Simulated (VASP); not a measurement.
OSZICAR of a VASP run on Mg₃Sb₂ (a-la2o3):

OSZICAR:
```
...
RMM:   6    -0.583542793580E+01   -0.10172E-01   -0.15857E-03  2551   0.128E-01    0.220E-02
RMM:   7    -0.583691889594E+01   -0.14910E-02   -0.32102E-04  2510   0.545E-02    0.473E-03
RMM:   8    -0.583766331099E+01   -0.74442E-03   -0.18073E-04  2590   0.152E-02    0.141E-03
RMM:   9    -0.583763724678E+01    0.26064E-04   -0.69988E-05  2636   0.646E-03    0.273E-04
RMM:  10    -0.583766730000E+01   -0.30053E-04   -0.26742E-05  2784   0.168E-03    0.140E-04
RMM:  11    -0.583765062411E+01    0.16676E-04   -0.96294E-06  2779   0.732E-04    0.757E-05
RMM:  12    -0.583765668922E+01   -0.60651E-05   -0.30114E-06  2907   0.421E-04    0.127E-05
RMM:  13    -0.583765670277E+01   -0.13551E-07   -0.20081E-06  2772   0.259E-04    0.407E-06
 Linear response to external field, progress :
  Direction:   3
       N       E                     dE             d eps       ncg     rms          rms(c)
RMM:   1    -0.589373372557E+01   -0.58937E+01   -0.28935E+01  1290   0.692E+00
RMM:   2    -0.611173551939E+01   -0.21800E+00   -0.93623E-02  1103   0.128E+00    0.265E+00
RMM:   3    -0.588690285273E+01    0.22483E+00   -0.29105E-01  1095   0.241E+00    0.153E+00
RMM:   4    -0.612258397808E+01   -0.23568E+00   -0.36106E-01  1110   0.276E+00    0.376E-01
RMM:   5    -0.621866106447E+01   -0.96077E-01   -0.12189E-02  1121   0.657E-01    0.783E-02
RMM:   6    -0.623116951681E+01   -0.12508E-01   -0.10032E-03  1183   0.147E-01    0.477E-02
RMM:   7    -0.623478943070E+01   -0.36199E-02   -0.11060E-04  1155   0.556E-02    0.156E-02
RMM:   8    -0.623541532208E+01   -0.62589E-03   -0.19247E-05  1166   0.214E-02    0.200E-03
RMM:   9    -0.623535531550E+01    0.60007E-04   -0.78006E-06  1201   0.486E-03    0.201E-03
RMM:  10    -0.623534933450E+01    0.59810E-05   -0.30555E-06  1166   0.307E-03    0.220E-04
RMM:  11    -0.623541667904E+01   -0.67345E-04    0.49880E-07  1209   0.872E-04    0.164E-04
RMM:  12    -0.623541829001E+01   -0.16110E-05   -0.86297E-07  1080   0.290E-04    0.281E-05
RMM:  13    -0.623541571702E+01    0.25730E-05   -0.19889E-06   919   0.207E-04    0.570E-06
 Linear response DOF=           6
 Linear response progress:
  Degree of freedom:   1/  6
       N       E                     dE             d eps       ncg     rms          rms(c)
RMM:   1    -0.250056360174E-02   -0.25006E-02   -0.21757E-03  2978   0.340E-01
RMM:   2    -0.202683152499E-02    0.47373E-03   -0.20267E-04  2276   0.839E-02    0.243E-02
RMM:   3    -0.200940788404E-02    0.17424E-04   -0.11541E-05  2382   0.217E-02    0.145E-02
RMM:   4    -0.199611620694E-02    0.13292E-04   -0.13753E-05  2278   0.207E-02    0.246E-03
RMM:   5    -0.198862668390E-02    0.74895E-05   -0.14008E-06  2473   0.489E-03    0.741E-04
RMM:   6    -0.198495979075E-02    0.36669E-05   -0.18410E-07  2460   0.162E-03    0.263E-04
RMM:   7    -0.198471779097E-02    0.24200E-06   -0.93412E-08  2581   0.428E-04    0.629E-05
RMM:   8    -0.198463880876E-02    0.78982E-07   -0.37142E-08  2590   0.119E-04    0.197E-05
RMM:   9    -0.198473839640E-02   -0.99588E-07   -0.14794E-08  2728   0.474E-05    0.439E-06
RMM:  10    -0.198472646971E-02    0.11927E-07   -0.10533E-08  2982   0.215E-05    0.172E-06
RMM:  11    -0.198472820079E-02   -0.17311E-08   -0.94343E-09  2973   0.132E-05    0.205E-07
 Linear response progress:
  Degree of freedom:   2/  6
       N       E                     dE             d eps       ncg     rms          rms(c)
RMM:   1    -0.350165778774E-02   -0.35017E-02    0.15359E-03  1657   0.373E-01
RMM:   2    -0.267171950648E-02    0.82994E-03   -0.37099E-04  1066   0.107E-01    0.333E-02
RMM:   3    -0.255241916701E-02    0.11930E-03   -0.10965E-04  1119   0.399E-02    0.185E-02
RMM:   4    -0.246652863397E-02    0.85891E-04   -0.11401E-04  1174   0.380E-02    0.655E-03
RMM:   5    -0.244284775322E-02    0.23681E-04   -0.79057E-06  1140   0.141E-02    0.156E-03
RMM:   6    -0.243983083749E-02    0.30169E-05   -0.33825E-07  1130   0.274E-03    0.688E-04
RMM:   7    -0.243904569237E-02    0.78515E-06   -0.37314E-08  1132   0.123E-03    0.178E-04
RMM:   8    -0.243940022353E-02   -0.35453E-06    0.15404E-08  1132   0.366E-04    0.492E-05
RMM:   9    -0.243947233644E-02   -0.72113E-07    0.31804E-08  1166   0.150E-04    0.250E-05
RMM:  10    -0.243947955731E-02   -0.72209E-08    0.22233E-08  1167   0.312E-05    0.109E-05
 Linear response progress:
  Degree of freedom:   3/  6
       N       E                     dE             d eps       ncg     rms          rms(c)
RMM:   1    -0.270119484307E-02   -0.27012E-02   -0.13784E-03  4969   0.380E-01
RMM:   2    -0.224791497538E-02    0.45328E-03   -0.21546E-04  3806   0.901E-02    0.263E-02
RMM:   3    -0.222770471433E-02    0.20210E-04   -0.18495E-05  4051   0.248E-02    0.156E-02
RMM:   4    -0.221523671498E-02    0.12468E-04   -0.16546E-05  3810   0.231E-02    0.312E-03
RMM:   5    -0.220722323452E-02    0.80135E-05    0.38535E-07  4090   0.698E-03    0.646E-04
RMM:   6    -0.220508329675E-02    0.21399E-05    0.24020E-07  4191   0.164E-03    0.321E-04
RMM:   7    -0.220462353078E-02    0.45977E-06    0.13306E-07  4182   0.569E-04    0.512E-05
RMM:   8    -0.220457778079E-02    0.45750E-07    0.68240E-08  4453   0.147E-04    0.182E-05
RMM:   9    -0.220462758289E-02   -0.49802E-07    0.30713E-08  4540   0.582E-05    0.392E-06
RMM:  10    -0.220460994623E-02    0.17637E-07    0.26686E-08  5239   0.271E-05    0.171E-06
RMM:  11    -0.220461238210E-02   -0.24359E-08    0.21168E-08  5137   0.195E-05    0.338E-07
 Linear response progress:
  Degree of freedom:   4/  6
       N       E                     dE             d eps       ncg     rms          rms(c)
RMM:   1    -0.395942883624E-02   -0.39594E-02   -0.14149E-04  1605   0.406E-01
RMM:   2    -0.302164922835E-02    0.93778E-03   -0.37081E-04  1065   0.111E-01    0.304E-02
RMM:   3    -0.297466249862E-02    0.46987E-04   -0.40119E-05  1118   0.307E-02    0.177E-02
RMM:   4    -0.293903912906E-02    0.35623E-04   -0.36447E-05  1127   0.266E-02    0.539E-03
RMM:   5    -0.293073652505E-02    0.83026E-05   -0.44412E-06  1138   0.105E-02    0.125E-03
RMM:   6    -0.292971896560E-02    0.10176E-05   -0.21221E-07  1138   0.206E-03    0.534E-04
RMM:   7    -0.292928780453E-02    0.43116E-06   -0.51321E-08  1129   0.102E-03    0.143E-04
RMM:   8    -0.292939660569E-02   -0.10880E-06    0.56551E-09  1164   0.257E-04    0.469E-05
RMM:   9    -0.292943499840E-02   -0.38393E-07    0.11718E-08  1171   0.966E-05    0.168E-05
RMM:  10    -0.292946420409E-02   -0.29206E-07   -0.16327E-08  1150   0.528E-05    0.522E-06
RMM:  11    -0.292946256825E-02    0.16358E-08   -0.20716E-09  1204   0.177E-05    0.167E-06
 Linear response progress:
  Degree of freedom:   5/  6
       N       E                     dE             d eps       ncg     rms          rms(c)
RMM:   1    -0.281926790977E-01   -0.28193E-01    0.62234E-02  4635   0.134E+00
RMM:   2    -0.284300173378E-01   -0.23734E-03   -0.12114E-03  3814   0.205E-01    0.570E-02
RMM:   3    -0.286127281907E-01   -0.18271E-03   -0.11798E-04  4080   0.550E-02    0.335E-02
RMM:   4    -0.289974572105E-01   -0.38473E-03   -0.11094E-04  3889   0.499E-02    0.590E-03
RMM:   5    -0.290151007317E-01   -0.17644E-04    0.10464E-05  4223   0.117E-02    0.129E-03
RMM:   6    -0.290135712599E-01    0.15295E-05   -0.68563E-06  4274   0.222E-03    0.848E-04
RMM:   7    -0.290118475114E-01    0.17237E-05    0.31591E-07  4177   0.103E-03    0.989E-05
RMM:   8    -0.290121705952E-01   -0.32308E-06    0.24279E-07  4218   0.231E-04    0.414E-05
RMM:   9    -0.290118242175E-01    0.34638E-06    0.25194E-07  4318   0.115E-04    0.155E-05
RMM:  10    -0.290119804554E-01   -0.15624E-06    0.50821E-08  5610   0.431E-05    0.372E-06
RMM:  11    -0.290119958729E-01   -0.15417E-07   -0.39647E-09  5813   0.301E-05    0.890E-07
RMM:  12    -0.290120068753E-01   -0.11002E-07   -0.78113E-09  5722   0.275E-05    0.459E-07
RMM:  13    -0.290120060788E-01    0.79657E-09   -0.31174E-09  5160   0.268E-05    0.133E-07
 Linear response progress:
  Degree of freedom:   6/  6
       N       E                     dE             d eps       ncg     rms          rms(c)
RMM:   1    -0.356015033715E-01   -0.35602E-01    0.66802E-02  1257   0.136E+00
RMM:   2    -0.351001892902E-01    0.50131E-03   -0.12366E-03  1058   0.207E-01    0.484E-02
RMM:   3    -0.351677456316E-01   -0.67556E-04   -0.27442E-04  1104   0.650E-02    0.260E-02
RMM:   4    -0.353090105891E-01   -0.14126E-03   -0.74625E-05  1129   0.340E-02    0.983E-03
RMM:   5    -0.353704675156E-01   -0.61457E-04   -0.62052E-06  1136   0.135E-02    0.191E-03
RMM:   6    -0.353771468670E-01   -0.66794E-05   -0.28033E-07  1175   0.275E-03    0.892E-04
RMM:   7    -0.353756030191E-01    0.15438E-05   -0.44027E-08  1148   0.107E-03    0.180E-04
RMM:   8    -0.353753936468E-01    0.20937E-06   -0.27962E-09  1188   0.231E-04    0.759E-05
RMM:   9    -0.353756792631E-01   -0.28562E-06   -0.69197E-10  1143   0.162E-04    0.232E-05
RMM:  10    -0.353756776696E-01    0.15934E-08    0.29582E-09  1202   0.509E-05    0.644E-06
 Linear response finished
```

### Question
Which electronic solver shows in the log?

### Answer
It is RMM-DIIS. The lines shown belong to the linear response (IBRION = 8, LEPSILON = .TRUE.), so they don't tell which solver ALGO chose for the ground state. The INCAR had ALGO = Normal, which stands for blocked Davidson there.

### Question
Did the linear response to the atomic displacements converge?

### Answer
Yes. For each of the six degrees of freedom, the last step changes the energy by less than EDIFF. These energies belong to the response and aren't the crystal's total energy. The run had EDIFF = 1E-8, NELM = 100 (PBE GGA, plane waves, VASP's PBE PAW potentials (set 64)).

The compound is Mg3Sb2 in the a-la2o3 structure. It was relaxed first.
